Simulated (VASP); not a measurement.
VASP runs on Be (hcp) share one base input (PBE GGA, plane waves, VASP's PBE PAW potentials (set 64)) and change the settings named in each case.

### POSCAR
```
Be
1
    1.1687560000    -1.9896340000     0.0000000000
    1.1687560000     1.9896340000     0.0000000000
    0.0000000000     0.0000000000     3.5425540000
Be
2
Direct
  0.3333330000   0.6666670000   0.2500000000
  0.6779650000   0.3446310000   0.7500000000
```

### INCAR
```
ALGO=Normal
EDIFF=1E-6
ENCUT=400
GGA=PE
ISIF=2
ISMEAR=1
LASPH=.TRUE.
LCHARG=.FALSE.
LREAL=.FALSE.
LWAVE=.FALSE.
NELM=100
PREC=Accurate
SIGMA=0.1
SYSTEM=Be
```

**KPOINTS**
```
Automatic mesh
0
gamma
  16 16 9
0 0 0
```

POTCAR, in this order: Be (PBE.64 set). Program: vasp_std.

```
change                                   E(σ→0) (eV/atom)  largest force (eV/Å)  −TS (eV)
---------------------------------------  ----------------  --------------------  --------
base run                                          -3.7586                 0.101   -0.0001
ISMEAR = 0, NELECT = 3.5, SIGMA = 0.05            -5.1978                 0.105   -0.0007
ISMEAR = 0, NELECT = 3.9, SIGMA = 0.05            -4.0733                 0.106   -0.0004
ISMEAR = 0, NELECT = 3.98, SIGMA = 0.05           -3.8243                 0.098   -0.0001
ISMEAR = 0, NELECT = 4.02, SIGMA = 0.05           -3.6906                 0.098   -0.0002
ISMEAR = 0, NELECT = 4.1, SIGMA = 0.05            -3.4014                 0.099   -0.0004
ISMEAR = 0, NELECT = 4.5, SIGMA = 0.05            -1.8408                 0.085   -0.0015
```
The neutral cell has 4 valence electrons. Charged cells carry a uniform compensating background. Their total energies depend on the arbitrary zero of the average potential, so the fall in energy as electrons are removed doesn't mean that charging stabilises Be.

Left out are runs that ran out of time, are held back, or changed the cell or the kind of run, fixed moments of cells without a moment, rows past the twelfth, gaps on odd meshes, pressures of charged cells and columns that move by less than the noise.

The compound is Be in the hcp structure. The cell was not relaxed at this level, it is distorted from the ideal structure.
